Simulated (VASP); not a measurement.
Consider the following.

```
CELL_PARAMETERS angstrom
      0.00000     3.05000     3.05000
      3.05000     0.00000     3.05000
      3.05000     3.05000     0.00000
ATOMIC_POSITIONS crystal
  Zn 0.00000 0.00000 0.00000
  Te 0.25000 0.25000 0.25000
```

Calculation: PBEsol GGA, VASP's PBE PAW potentials (set 64) (plane waves; VASP). Run with 400 eV cut-off, 7×7×7 Γ-centred mesh, Gaussian smearing of 0.050 eV, potentials Zn Te.

Question: The ions, cell shape and volume are relaxed. What does this cell relax into?

Answer: 
```
CELL_PARAMETERS angstrom
      0.00000     3.03240     3.03240
      3.03240     0.00000     3.03240
      3.03240     3.03240     0.00000
ATOMIC_POSITIONS crystal
  Zn 0.00000 0.00000 0.00000
  Te 0.25000 0.25000 0.25000
```
Space group F-43m (216), at a tolerance of 0.03 Å.

Question: How do energy and volume change from the first to the last step?

Answer: The energy (σ→0) changes by -1.3 meV/atom and the volume by -1.7 %, in 3 ionic steps.

The compound is ZnTe in the zinc blende structure. This run relaxes it. Symmetry was kept, so distortions that lower it aren't found.
